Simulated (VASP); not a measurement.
The cell holds one MgSe (rock salt) (110) slab, with vacuum along c, ions free to move until forces fall under 0.03 eV/Å, no reconstruction beyond this cell, dipole correction on. Ionisation potential and electron affinity count from the cell's own band edges, surface states included.

```xyz
16
Lattice="3.8920 0.0000 0.0000 0.0000 5.5041 0.0000 0.0000 0.0000 30.6889" Properties=species:S:1:pos:R:3 pbc="T T T"
Mg     0.0000     0.0000     8.8414
Mg     1.9460     2.7520    10.2221
Mg     0.0000     0.0000    12.5605
Mg     1.9460     2.7520    14.2707
Mg     0.0000     0.0000    16.4182
Mg     1.9460     2.7520    18.1284
Mg     0.0000     0.0000    20.4668
Mg     1.9460     2.7520    21.8474
Se     1.9460     0.0000    10.5264
Se     0.0000     2.7520     8.4228
Se     1.9460     0.0000    14.4139
Se     0.0000     2.7520    12.3830
Se     1.9460     0.0000    18.3059
Se     0.0000     2.7520    16.2750
Se     1.9460     0.0000    22.2661
Se     0.0000     2.7520    20.1625
```

All values below come from PBE GGA, VASP's PBE PAW potentials (set 64) (plane waves; VASP). Numerical set-up: 400 eV cut-off, 5×4×1 Γ-centred mesh, Gaussian smearing of 0.050 eV, potentials Mg Se.

Slab and bulk use different k-meshes, so the surface energy is good to a few per cent at best.

Problem. Predict its surface energy, ionisation potential, electron affinity, band gap (on the k-mesh).

Solution. 
```yaml
surface_energy: 0.70 J/m²
ionisation_potential: 4.98 eV
electron_affinity: 3.81 eV
band gap (on the k-mesh): 1.17 eV
```

The cell is a thin slab with vacuum, built from MgSe (rock salt): (110) face.
